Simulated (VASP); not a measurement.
These are PBE GGA, VASP's PBE PAW potentials (set 64) (plane waves; VASP) values and carry that method's errors.

A VASP calculation is set up with these files.

### POSCAR
```
Mo
2.7522310
 -0.5790814797   0.5806242281   0.5723113358
  0.5790814797  -0.5806242281   0.5723113358
  0.5790814797   0.5806242281  -0.5723113358
Mo
1
Cartesian
  0.0000000000   0.0000000000   0.0000000000
```

File KPOINTS:
```
Regular mesh
0
Gamma
  7 7 7
```

INCAR:
```
SYSTEM = Mo
PREC = Accurate; ENCUT = 400; LREAL = .FALSE.
LASPH = .TRUE.
EDIFF = 1E-6; NELM = 100; ALGO = Normal
LMAXMIX = 4
ISMEAR = 1; SIGMA = 0.1
GGA = PE
ISIF = 2
LWAVE = .FALSE.; LCHARG = .FALSE.
```

POTCAR, in this order: Mo_sv (PBE.64 set). Program: vasp_std.

Output

### OSZICAR
```
       N       E                     dE             d eps       ncg     rms          rms(c)
DAV:   1     0.706725370162E+02    0.70673E+02   -0.72429E+03  1446   0.107E+03
DAV:   2    -0.106312687203E+02   -0.81304E+02   -0.78351E+02  1534   0.298E+02
DAV:   3    -0.115608444682E+02   -0.92958E+00   -0.92199E+00  1630   0.318E+01
DAV:   4    -0.115631006844E+02   -0.22562E-02   -0.22551E-02  1540   0.188E+00
DAV:   5    -0.115631119898E+02   -0.11305E-04   -0.11305E-04  1679   0.126E-01    0.138E+01
DAV:   6    -0.109826933555E+02    0.58042E+00   -0.10423E+00  1531   0.122E+01    0.367E+00
DAV:   7    -0.108984635315E+02    0.84230E-01   -0.22497E-01  1615   0.531E+00    0.101E+00
DAV:   8    -0.108941457606E+02    0.43178E-02   -0.42849E-03  1513   0.904E-01    0.204E-01
DAV:   9    -0.108941911252E+02   -0.45365E-04   -0.12750E-04  1692   0.150E-01    0.812E-02
DAV:  10    -0.108942027414E+02   -0.11616E-04   -0.11984E-05  1501   0.444E-02    0.950E-03
DAV:  11    -0.108942029684E+02   -0.22696E-06   -0.33073E-07   944   0.606E-03
   1 F= -.10894203E+02 E0= -.10893796E+02  d E =-.122222E-02
```

**OUTCAR**
```
------------------------ aborting loop because EDIFF is reached ----------------------------------------
  FORCE on cell =-STRESS in cart. coord.  units (eV):
  Direction    XX          YY          ZZ          XY          YZ          ZX
  --------------------------------------------------------------------------------------
  Total       -0.3809408     -0.3572789     -0.4258419      0.0000000      0.0000000      0.0000000
  in kB      -38.0352512    -35.6727129    -42.5184259      0.0000000      0.0000000      0.0000000
  external PRESSURE =     -38.7421300 kB  Pullay stress =       0.0000000 kB
  volume of cell :       16.05
      direct lattice vectors                 reciprocal lattice vectors
    -1.593766000  1.598012000  1.575133000     0.000000000  0.312888764  0.317433512
     1.593766000 -1.598012000  1.575133000     0.313722341  0.000000000  0.317433512
     1.593766000  1.598012000 -1.575133000     0.313722341  0.312888764  0.000000000
 POSITION                                       TOTAL-FORCE (eV/Angst)
 -----------------------------------------------------------------------------------
      0.00000      0.00000      0.00000         0.000000      0.000000      0.000000
 -----------------------------------------------------------------------------------
    total drift:                                0.000000     -0.000000      0.000000
  FREE ENERGIE OF THE ION-ELECTRON SYSTEM (eV)
  ---------------------------------------------------
  free  energy   TOTEN  =       -10.8942029684 eV

  energy  without entropy=      -10.8929807510  energy(sigma->0) =      -10.89379556
```
(Selected blocks of OUTCAR.)

The crystal is bcc Mo with its cell slightly strained, which lowers the symmetry from cubic to orthorhombic (Immm). The cell was not relaxed at this level. The k-mesh is coarse (spacing up to 0.40 per Å, 2π included), so the numbers may not be converged in it. The run is one of a series of settings (KPOINTS 7×7×7 Γ-centred mesh against the base run), some of them coarse on purpose.
